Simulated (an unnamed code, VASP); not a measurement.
# Ni (Ni(111) film of 2 layers) in two plane-wave programs

Aim: how closely do two programs agree when they are given the same cell, functional and k mesh? The cell is taken from a series of runs on this material, whose earlier steps may have relaxed, scaled, displaced or heated it; both programs get it as it stands.

Calculated with the unnamed code; plane waves, with VASP 6.6.1 beside it; PBE.

## (1) Starting point

The cell holds 2 atoms: 2 Ni. Cell: a = 2.489 Å, b = 2.489 Å, c = 13.032 Å, α = 90.0°, β = 90.0°, γ = 120.0°. It derives from Ni. Vacuum lies along c.

## (2) the unnamed code: single point, PBE

The unnamed code runs on its default PAW (the set named soft_2) files.

With cell and atoms fixed, the geometry can't cause a difference; cores, projectors, grids and the points listed under the comparison can.

Input file input.yaml:

```yaml
crystal:
  lattice:
    - [2.48902, 0.0, 0.0]
    - [-1.24451, 2.15555, 0.0]
    - [0.0, 0.0, 13.03227]
  atoms:
    - { symbol: Ni, position: [0.0, 0.0, 0.42202922], spin: 0.8 }
    - { symbol: Ni, position: [0.33333333, 0.66666667, 0.57797078], spin: 0.8 }
  periodic: [true, true, false]
kpoints:
  mp_grid: { grid: [9, 9, 1] }
hamiltonian:
  xc: pbe
scf:
  occupations: { method: gaussian, width: 0.1 }
  lower_state_search: "off"
output:
  forces: true
  stress: true
  eigenvalues: true
  populations: true
magnetization:
  spin_polarized: true
```

On the command line:

```sh
$ dft run input.yaml --threads 4 --pin off --max-ram 16384MiB --backend cpu --events-out ev --progress --plain --runs-dir out
```

Numbers of over 12 decimals in the logs are rounded to 6 here.

What it wrote:

```text
Warning: crystal.periodic: the lattice vector that does not repeat stood 0.000° off the slab's normal, 13.032 Å along it as the deck builds it. The run solves the slab on a vector along the normal, 27.865 Å long, with every atom where it was (on the deck's vector they left 11.00 Å outside them, and the widest stretch free of ions among them is 2.03 Å). A fractional position that the run reports is one of the run's ce [...]
crystal.periodic: the lattice vector that does not repeat stood 0.000° off the slab's normal, 13.032 Å along it as the deck builds it. The run solves the slab on a vector along the normal, 27.865 Å long, with every atom where it was (on the deck's vector they left 11.00 Å outside them, and the widest stretch free of ions among them is 2.03 Å). A fractional position that the run reports is one of the run's cell, which [...]
Engine: dft, aarch64-unknown-linux-gnu
Pseudopotentials: kind: paw
Pseudopotential: Ni, paw, valence charge 18, recommended cutoff 420 eV (normal), Ni.paw
Functional definition: PBE
  parameter kappa = 0.804
  parameter beta = 0.066725
  exchange = pbe_x(kappa = kappa, mu = beta*pi^2/3)
  correlation = pbe_c(beta = beta)
Crystal: 2 atoms, lattice volume = 149.499 Å³
Basis set: ecut = 420 eV, 2787 PW (Γ), exchange–correlation on 36×36×384 points (8 copies of the dense FFT grid, shifted against one another)
Bands: 23, of which v1, the nominal top of the filled ones, is band 18 counted from 1 (17 counted from 0)
Symmetry: 12 space group operations
Space group: P-3m1 (ITA 164), of the structure as read, at distance tolerance 5.3e-5 Å
Magnetic group: BNS 164.85 (UNI 1315), of the structure as read, at distance tolerance 5.3e-5 Å
k-points: 12 of 81
Non-local potential: Ni, projectors of the file, l = 0: 3, l = 1: 2, l = 2: 3, l = 3: 1
PAW form: soft (Blöchl's): semilocal exchange-correlation on the pseudo side does not see the compensation charge
PAW one-centre angular grid: Ni, 590 points (default); XC on 64 Gauss nodes
Initial density: superposition of atomic densities (neutral atoms: chi_scale 0, normalization atom)
Starting moments: Σ|m| = 1.6 μB on 2 of 2 sites
Initial wavefunctions: pseudopotential atomic-orbital guess
Functional: x = pbe(κ = 0.804, μ = 0.219515), c = pbe(β = 0.066725)
SCF iter   1: F=—  HF=-11679.069798 eV  |F-HF|=—  |Δ(HF+E_count)|=         —  Δρ=3.82e-2 (↑1.98e-2 ↓3.82e-2)  dr2=5.68e0  dr2_m=1.52e-1  M=0.977 μB ∫|m|=1.079 μB  β_m=0.30  ethr=3.10e-3  ⟨swp⟩=13.7  Hψ=4219  notcnv=0
preconditioner: auto → LDOS  [metal: Δε(μ)=0.053 eV  Ē_g=8.104 eV  σ=0.100 eV  W_gap=0.29  n_scr=18 (ndim 8)  ℏωp=13.6 eV  f_vac=0.777  D(μ)=4.93/eV (n_scr^D=20)]
spin=Collinear: LDOS preconditioning applied to the charge; magnetization (m = ρ↑ − ρ↓) channel mixes plain (no charge-response kernel on spin).
SCF iter   2: F=—  HF=-11678.383625 eV  |F-HF|=—  |Δ(HF+E_count)|=   6.86e-1  Δρ=1.30e-2 (↑6.87e-3 ↓1.30e-2)  dr2=1.30e0  dr2_m=2.31e-2  M=1.088 μB ∫|m|=1.210 μB  β_m=0.30  ethr=3.10e-3  ⟨swp⟩=3.2  Hψ=1141  notcnv=0  defer=11
SCF iter   3: F=—  HF=-11678.156746 eV  |F-HF|=—  |Δ(HF+E_count)|=   2.27e-1  Δρ=6.22e-3 (↑6.22e-3 ↓4.92e-3)  dr2=2.01e-1  dr2_m=7.44e-3  M=1.198 μB ∫|m|=1.334 μB  β_m=0.30  ethr=3.10e-3  ⟨swp⟩=3.7  Hψ=1084  notcnv=0  defer=11
SCF iter   4: F=—  HF=-11678.133615 eV  |F-HF|=—  |Δ(HF+E_count)|=   2.31e-2  Δρ=4.35e-3 (↑4.35e-3 ↓3.06e-3)  dr2=5.27e-2  dr2_m=1.13e-2  M=1.239 μB ∫|m|=1.387 μB  β_m=1.00  ethr=5.57e-4  ⟨swp⟩=2.7  Hψ=995  notcnv=0  defer=11
SCF iter   5: F=—  HF=-11678.143232 eV  |F-HF|=—  |Δ(HF+E_count)|=   9.62e-3  Δρ=3.03e-3 (↑1.34e-3 ↓3.03e-3)  dr2=5.33e-3  dr2_m=5.13e-3  M=1.270 μB ∫|m|=1.464 μB  β_m=1.00  ethr=1.46e-4  ⟨swp⟩=2.9  Hψ=986  notcnv=0  defer=11
SCF iter   6: F=—  HF=-11678.145050 eV  |F-HF|=—  |Δ(HF+E_count)|=   1.82e-3  Δρ=9.77e-4 (↑8.14e-4 ↓9.77e-4)  dr2=8.21e-4  dr2_m=6.08e-4  M=1.282 μB ∫|m|=1.489 μB  β_m=1.00  ethr=1.48e-5  ⟨swp⟩=3.1  Hψ=1089  notcnv=0  defer=11
SCF iter   7: F=—  HF=-11678.149901 eV  |F-HF|=—  |Δ(HF+E_count)|=   4.85e-3  Δρ=4.91e-4 (↑3.79e-4 ↓4.91e-4)  dr2=4.85e-5  dr2_m=2.07e-4  M=1.290 μB ∫|m|=1.503 μB  β_m=0.30  ethr=2.28e-6  ⟨swp⟩=3.7  Hψ=1237  notcnv=0  defer=11
Mixer restart at iter 7: flushing history
spin-set hold released at iteration 7 (site moments contracting): the magnetisation degrees of freedom join the quasi-Newton model from the next iteration; the mixer history was flushed
SCF iter   8: F=—  HF=-11678.152817 eV  |F-HF|=—  |Δ(HF+E_count)|=   2.92e-3  Δρ=6.74e-4 (↑4.49e-4 ↓6.74e-4)  dr2=7.93e-5  dr2_m=4.07e-4  M=1.296 μB ∫|m|=1.512 μB  β_m=0.57  ethr=1.35e-7  ⟨swp⟩=2.8  Hψ=1131  notcnv=0  defer=11
SCF iter   9: F=—  HF=-11678.156417 eV  |F-HF|=—  |Δ(HF+E_count)|=   3.60e-3  Δρ=6.78e-4 (↑6.78e-4 ↓3.23e-4)  dr2=2.42e-4  dr2_m=2.61e-4  M=1.314 μB ∫|m|=1.540 μB  β_m=0.71  ethr=1.35e-7  ⟨swp⟩=3.5  Hψ=1292  notcnv=0  defer=11
SCF iter  10: F=—  HF=-11678.156721 eV  |F-HF|=—  |Δ(HF+E_count)|=   3.04e-4  Δρ=9.05e-4 (↑2.69e-4 ↓9.05e-4)  dr2=1.08e-3  dr2_m=1.66e-4  M=1.324 μB ∫|m|=1.555 μB  β_m=0.62  ethr=1.35e-7  ⟨swp⟩=3.5  Hψ=1318  notcnv=0  defer=11
SCF iter  11: F=—  HF=-11678.156559 eV  |F-HF|=—  |Δ(HF+E_count)|=   1.62e-4  Δρ=9.59e-5 (↑8.81e-5 ↓9.59e-5)  dr2=1.72e-5  dr2_m=5.67e-6  M=1.323 μB ∫|m|=1.555 μB  β_m=0.57  ethr=1.35e-7  ⟨swp⟩=3.1  Hψ=1349  notcnv=0  defer=10
SCF iter  12: F=—  HF=-11678.156560 eV  |F-HF|=—  |Δ(HF+E_count)|=   1.43e-6  Δρ=3.21e-5 (↑1.50e-5 ↓3.21e-5)  dr2=5.87e-7  dr2_m=6.13e-7  M=1.323 μB ∫|m|=1.556 μB  β_m=0.79  ethr=4.78e-8  ⟨swp⟩=3.1  Hψ=1018  notcnv=0  defer=10
SCF iter  13: F=—  HF=-11678.156562 eV  |F-HF|=—  |Δ(HF+E_count)|=   2.17e-6  Δρ=1.46e-5 (↑6.49e-6 ↓1.46e-5)  dr2=5.31e-7  dr2_m=1.14e-7  M=1.323 μB ∫|m|=1.556 μB  β_m=0.85  ethr=1.63e-9  ⟨swp⟩=3.2  Hψ=1212  notcnv=0  defer=10
iter 14 did not close the SCF: its close was put off for a magnetic moment that had not settled (scf_convergence_deferred on its scf_iter line)
SCF iter  14: F=-11678.156563 eV  HF=-11678.156563 eV  |F-HF|=2.08e-8  |Δ(HF+E_count)|=   2.90e-7  Δρ=9.78e-6 (↑4.62e-6 ↓9.78e-6)  dr2=7.34e-8  dr2_m=4.33e-8  M=1.323 μB ∫|m|=1.556 μB  β_m=0.78  ethr=2.78e-10  ⟨swp⟩=12.4  Hψ=3824  notcnv=0
iter 15 met the thresholds in force, and the SCF goes on: an eigenvalue changes by 1.18 meV, over its tolerance of 0.50 meV (output.eigenvalues, Limitations)
SCF iter  15: F=-11678.156563 eV  HF=-11678.156563 eV  |F-HF|=1.47e-8  |Δ(HF+E_count)|=   4.10e-9  Δρ=2.51e-6 (↑5.65e-7 ↓2.51e-6)  dr2=8.08e-9  dr2_m=2.16e-9  M=1.323 μB ∫|m|=1.556 μB  β_m=0.89  ethr=2.04e-10  ⟨swp⟩=5.5  Hψ=2639  notcnv=0
SCF iter  16: F=-11678.156563 eV  HF=-11678.156563 eV  |F-HF|=1.26e-9  |Δ(HF+E_count)|=   2.02e-8  Δρ=3.47e-7 (↑2.33e-7 ↓3.47e-7)  dr2=1.84e-10  dr2_m=3.61e-11  M=1.323 μB ∫|m|=1.556 μB  ethr=2.24e-11  ⟨swp⟩=4.5  Hψ=2107  notcnv=0
SCF 1 converged in 16 iterations: F = -11678.156563 eV  dr2 = 1.84e-10
  greatest PAW one-centre occupation: 1.001 electrons in one spin orbital (limit 2), on the Ni atom at site 1 (counted from 0), in its partial waves of l = 1
SCF converged after 16 iterations
an eigenvalue changed by more than its tolerance at an iteration that met the thresholds in force, so the SCF went on 1 time: the last check found none over its tolerance
Magnetization: 1.3231 μB (18.6615 up, 17.3385 down)
Absolute magnetization: 1.5572 μB (∫|ρ↑−ρ↓|, with the PAW one-centre terms)
Spin contamination: 0.0227 ħ² per cell (⟨S²⟩ above its minimum at these occupations)
Per-site moments (μB) at R_I (Å): [(0.706279, 1.026719), (0.706279, 1.026719)]
Free energy (F): -11678.156563 eV
Harris-Foulkes:  -11678.156563 eV  (|F-HF|=1.26e-9)
Internal energy: -11678.136510 eV  (E = F + TS)
E sigma→0 (E₀):  -11678.146536 eV
Entropy (-TS):   -0.020053 eV (-10.027 meV/atom)
Fermi energy:    -5.089437 eV
--- Per-component energies (eV) ---
  E_band       = -1395.194391
  E_kinetic    = 561.794116
  E_local      = -132423.562897  (includes V_loc(G=0)·N_el)
  E_nonlocal   = 1276.604881
  E_hartree    = 65231.620425
  E_xc         = -166.581574
  E_vxc        = -214.522087  (∫ρ·V_xc dr)
  E_paw        = -3263.948582  (= ΣΔE_a)
  E_vpaw       = -1058.749879  (= ΣTr[D̂ρ^β])
  E_aug_tail   = 0.001043  (compensation charges beyond the density's cutoff)
  E_ewald      = 57105.936078
  E_smearing   = -0.020053  (= −TS)
  E_closure    = 0.000000  (closes the sum)
  Σ components = -11678.156563   (vs F -11678.156563, Δ=0.00e0)
--- Forces (eV/Å), atoms counted from 1 ---
  atom   1  Ni     0.00000000    -0.00000000     0.29462821
  atom   2  Ni    -0.00000000     0.00000000    -0.29462821
  max |Σ_I F_I| component: 3.47e-18 eV/Å
--- 2D stress c σ (N/m, compression-positive) ---
       -5.720168       0.000000       0.000000
        0.000000      -5.720168       0.000000
        0.000000       0.000000       0.000000
  P = ½ c Tr σ = -5.7202 N/m
--- Band table (eV; the first three rows and the last of 24) ---
  k-point 0 ↑: bands = [... 14 lower, -7.1995, -6.5864, -6.1427, -6.1427, -5.7550, -5.7550, -4.6274, -0.4136, ... 1 higher]
  k-point 1 ↑: bands = [... 14 lower, -7.0481, -6.7403, -6.2941, -6.1978, -5.8081, -5.7471, -3.6857, -0.0415, ... 1 higher]
  k-point 2 ↑: bands = [... 14 lower, -6.7746, -6.6002, -6.5348, -6.2271, -5.7464, -5.1072, -1.9798, 1.0734, ... 1 higher]
  k-point 11 ↓: bands = [... 14 lower, -6.5918, -5.5790, -5.0756, -5.0756, 0.6406, 0.9554, 0.9554, 3.5525, ... 1 higher]
--- Löwdin populations: 2 sites ---
  site symbol       q [e]    m [muB]
     0     Ni     17.7973     0.7002
     1     Ni     17.7973     0.7002
  spilling = 0.011260 (of n_electrons = 36.000000)
```

It took 3.9 s on 4 threads of Arm Neoverse V1, shared host; peak memory 0.44 GiB.

In the SCF lines HF is the Harris–Foulkes energy and dr2 the Hartree energy of the density residual, in eV; the loop may stop once dr2 is under the threshold and the program's other checks hold. Hψ counts applications of the Hamiltonian.

## (3) VASP: single point, PBE

The same cell, functional, mesh and smearing now go to VASP, with its own data sets.

Lines of VASP's logs that name or quote its potential files are left out.

Input file INCAR:

```
SYSTEM = Ni
PREC = Accurate
ENCUT = 520
EDIFF = 1E-06
NELM = 200
ISMEAR = 0
SIGMA = 0.1
LREAL = .FALSE.
ALGO = Normal
GGA = PE
NBANDS = 18
ISPIN = 2
MAGMOM = 0.71 0.71
LASPH = .TRUE.
LMAXMIX = 4
LORBIT = 11
LWAVE = .FALSE.
LCHARG = .FALSE.
ISIF = 2
LDIPOL = .TRUE.
IDIPOL = 3
DIPOL = 0.5 0.5 0.5
LVHAR = .TRUE.
GGA_COMPAT = .FALSE.
NELMDL = -8
```

Input file POSCAR:

```
Ni
1.0
    2.4890200000      0.0000000000      0.0000000000
   -1.2445100000      2.1555500000      0.0000000000
    0.0000000000      0.0000000000     13.0322700000
Ni
2
Direct
    0.9999999933      0.9999999967      0.4220292200
    0.3333333267      0.6666666633      0.5779707800
```

Input file KPOINTS:

```
Automatic mesh
0
Gamma
9 9 1
0 0 0
```

PAW data sets: Ni (PBE family, release 64).

On the command line:

```sh
$ mpirun -np 1 vasp_std
```

What it wrote:

```text
[banner, memory and clock lines left out]
running    1 mpi-ranks, on    1 nodes
 distrk:  each k-point on    1 cores,    1 groups
 distr:  one band on    1 cores,    1 groups

 POSCAR found type information on POSCAR Ni
 POSCAR found :  1 types and       2 ions
 LDA part: xc-table for (Slater+PW92), standard interpolation
 POSCAR, INCAR and KPOINTS ok, starting setup
 FFT: planning ... GRIDC
 FFT: planning ... GRID_SOFT
 FFT: planning ... GRID
 WAVECAR not read
 entering main loop
       N       E                     dE             d eps       ncg     rms          rms(c)
DAV:   1     0.108671326469E+03    0.10867E+03   -0.86389E+03   864   0.110E+03
DAV:   2    -0.612633720047E+01   -0.11480E+03   -0.10722E+03   878   0.230E+02
DAV:   3    -0.112829756474E+02   -0.51566E+01   -0.50853E+01   972   0.668E+01
DAV:   4    -0.113426802301E+02   -0.59705E-01   -0.59688E-01  1076   0.747E+00
DAV:   5    -0.113435798002E+02   -0.89957E-03   -0.89955E-03   978   0.694E-01
DAV:   6    -0.113436270232E+02   -0.47223E-04   -0.47223E-04  1232   0.130E-01
DAV:   7    -0.113436273992E+02   -0.37602E-06   -0.37596E-06   852   0.127E-02
DAV:   8    -0.113436274180E+02   -0.18843E-07   -0.18890E-07   588   0.271E-03    0.124E+01
DAV:   9    -0.109210913837E+02    0.42254E+00   -0.16567E+01   998   0.668E+01    0.113E+01
DAV:  10    -0.969401672389E+01    0.12271E+01   -0.42473E+00  1052   0.298E+01    0.217E+00
DAV:  11    -0.967008122936E+01    0.23935E-01   -0.14772E-01   954   0.303E+00    0.137E+00
DAV:  12    -0.967070358341E+01   -0.62235E-03   -0.94734E-03   978   0.113E+00    0.592E-01
DAV:  13    -0.967352857504E+01   -0.28250E-02   -0.86350E-03   938   0.123E+00    0.138E-01
DAV:  14    -0.967300743288E+01    0.52114E-03   -0.91409E-04   934   0.320E-01    0.624E-02
[...]
DAV:  19    -0.967177101263E+01   -0.43135E-04   -0.14030E-05   892   0.442E-02    0.162E-02
DAV:  20    -0.967186041815E+01   -0.89406E-04   -0.68075E-06   898   0.225E-02    0.121E-02
DAV:  21    -0.967195879654E+01   -0.98378E-04   -0.47173E-06   848   0.186E-02    0.421E-03
DAV:  22    -0.967200161103E+01   -0.42814E-04   -0.16247E-06   750   0.739E-03    0.208E-03
DAV:  23    -0.967201523443E+01   -0.13623E-04   -0.70810E-07   720   0.478E-03    0.104E-03
DAV:  24    -0.967201814593E+01   -0.29115E-05   -0.12918E-07   720   0.170E-03    0.485E-04
DAV:  25    -0.967201935042E+01   -0.12045E-05   -0.12825E-07   686   0.892E-04    0.247E-04
DAV:  26    -0.967201952621E+01   -0.17578E-06   -0.10941E-08   702   0.418E-04
   1 F= -.96720195E+01 E0= -.96618600E+01  d E =-.203191E-01  mag=     1.2893
```

Hardware: 1 MPI rank of Intel Xeon 6975P-C (Granite Rapids), shared host.

OUTCAR, selected parts (step 3):

```text
ion  position               nearest neighbor table
   1  1.000  1.000  0.422-   2 2.49   2 2.49   2 2.49
   2  0.333  0.667  0.578-   1 2.49   1 2.49   1 2.49

  LATTYP: Found a hexagonal cell.
 ALAT       =     2.4890200000
 C/A-ratio  =     5.2359040908

 Subroutine GETGRP returns: Found 12 space group operations
 (whereof  6 operations were pure point group operations)

The static configuration has the point symmetry C_3v.
 The point group associated with its full space group is D_3d.

 Found     12 irreducible k-points:

   k-points           NKPTS =     12   k-points in BZ     NKDIM =     12   number of bands    NBANDS=     18

   dimension x,y,z NGX =    20 NGY =   20 NGZ =   98
   dimension x,y,z NGXF=    40 NGYF=   40 NGZF=  196

   ENCUT  =  520.0 eV  38.22 Ry    6.18 a.u.   4.63  4.63 24.23*2*pi/ulx,y,z

   NELECT =      20.0000    total number of electrons

 k-points in reciprocal lattice and weights: Automatic mesh
   0.00000000  0.00000000  0.00000000       0.012
   0.11111111 -0.00000000  0.00000000       0.074
   0.22222222  0.00000000  0.00000000       0.074
   0.33333333 -0.00000000  0.00000000       0.074
   0.44444444  0.00000000  0.00000000       0.074
   0.11111111  0.11111111  0.00000000       0.074
   0.22222222  0.11111111  0.00000000       0.148
   0.33333333  0.11111111  0.00000000       0.148
   0.44444444  0.11111111  0.00000000       0.074
   0.22222222  0.22222222  0.00000000       0.074
   0.33333333  0.22222222  0.00000000       0.148
   0.33333333  0.33333333  0.00000000       0.025

 dipolmoment           0.000000      0.000000     -0.000001 electrons x Angstroem

 average (electrostatic) potential at core
       1 -91.6251       2 -91.6251

 E-fermi :  -0.4615

 spin component 1
 k-point     1 :       0.0000    0.0000    0.0000
  band No.  band energies     occupation
    ...
      8      -1.9171      1.00000
      9      -1.4925      1.00000
     10      -1.4925      1.00000
     11      -1.1073      1.00000
     12      -1.1073      1.00000
     13       0.0500      0.00000
     14       4.3649      0.00000
     15       4.6642      0.00000
     16       7.8256      0.00000
     17       8.7668      0.00000
    ...

 k-point     2 :       0.1111   -0.0000    0.0000
  band No.  band energies     occupation
    ...
      8      -2.0793      1.00000
      9      -1.6364      1.00000
     10      -1.5473      1.00000
     11      -1.1500      1.00000
     12      -1.0996      1.00000
     13       0.9798      0.00000
     14       4.7863      0.00000
     15       5.0144      0.00000
     16       8.2479      0.00000
     17       9.0891      0.00000
    ...

 k-point     3 :       0.2222    0.0000    0.0000
  band No.  band energies     occupation
    ...
      7      -2.1191      1.00000
      8      -1.9489      1.00000
      9      -1.8769      1.00000
     10      -1.5777      1.00000
     11      -1.0990      1.00000
     12      -0.4394      0.37764
     13       2.6782      0.00000
     14       6.0349      0.00000
     15       6.0705      0.00000
     16       9.4962      0.00000
    ...

 k-point     4 :       0.3333   -0.0000    0.0000
  band No.  band energies     occupation
    ...
      7      -2.0625      1.00000
      8      -1.5481      1.00000
      9      -1.3973      1.00000
     10      -1.2775      1.00000
     11      -1.0927      1.00000
     12       0.7986      0.00000
     13       4.8541      0.00000
     14       7.7369      0.00000
     15       8.0671      0.00000
     16       9.5243      0.00000
    ...

 k-point     5 :       0.4444    0.0000    0.0000
  band No.  band energies     occupation
    ...
      6      -1.8094      1.00000
      7      -1.5336      1.00000
      8      -1.1956      1.00000
      9      -0.9584      1.00000
     10      -0.9036      1.00000
     11       0.1689      0.00000
     12       2.3246      0.00000
     13       6.0074      0.00000
     14       7.0628      0.00000
     15       8.5648      0.00000
    ...

 k-point     6 :       0.1111    0.1111    0.0000
  band No.  band energies     occupation
    ...
      8      -2.0250      1.00000
      9      -1.9341      1.00000
     10      -1.4648      1.00000
     11      -1.2052      1.00000
     12      -0.6313      0.99185
     13       2.1803      0.00000
     14       5.6217      0.00000
     15       5.7191      0.00000
     16       9.0846      0.00000
     17       9.7443      0.00000
    ...

  Total       -1.8598955     -1.8598876     -0.6100841      0.0000000     -0.0000000      0.0000000
  in kB      -42.6179507    -42.6177707    -13.9795665      0.0000000     -0.0000000      0.0000000
  external PRESSURE =     -33.0717626 kB  Pullay stress =       0.0000000 kB

  energy-cutoff  :      520.00
  volume of cell :       69.92
      direct lattice vectors                 reciprocal lattice vectors
     2.489020000  0.000000000  0.000000000     0.401764550  0.231959361  0.000000000
    -1.244510000  2.155550000  0.000000000     0.000000000  0.463918721  0.000000000
     0.000000000  0.000000000 13.032270000     0.000000000  0.000000000  0.076732603

 POSITION                                       TOTAL-FORCE (eV/Angst)
 -----------------------------------------------------------------------------------
      1.24451      2.15555      5.50000        -0.000000     -0.000000      0.298851
     -0.00000      1.43703      7.53227         0.000000      0.000000     -0.298851
 -----------------------------------------------------------------------------------
    total drift:                                0.000001     -0.000001     -0.000089

  FREE ENERGIE OF THE ION-ELECTRON SYSTEM (eV)
  ---------------------------------------------------
  free  energy   TOTEN  =        -9.6720195262 eV

  energy  without entropy=       -9.6517004226  energy(sigma->0) =       -9.66185997

 vacuum level on the upper side and lower side of the slab         4.603         4.603

 total charge
# of ion       s       p       d       tot
------------------------------------------
    1        0.481   0.374   8.308   9.163
    2        0.481   0.374   8.308   9.163
--------------------------------------------------
tot          0.962   0.748  16.616  18.325

 magnetization (x)
# of ion       s       p       d       tot
------------------------------------------
    1       -0.007  -0.027   0.699   0.664
    2       -0.007  -0.027   0.699   0.664
--------------------------------------------------
tot         -0.014  -0.054   1.397   1.329

[... 6 further parts left out ...]
```

The run ends at a pressure of -3.31 GPa, with forces up to 0.30 eV/Å.

(Continued in part 2 of 2.)

[Lines on the potential files, build, host, timing and source positions are cut from VASP's logs without a mark.]

[Logs are printed without paths, hosts, clocks, repeated set-up lines and the standing remarks that a program may print on its own settings, such as how far it seeks lower states.]

[Hosts, paths, dates, database ids (printed as entryN), source tags and the programs' standing remarks are cut or masked in the printed files.]

[VASP runs that did not converge can be left out without a line of their own.]
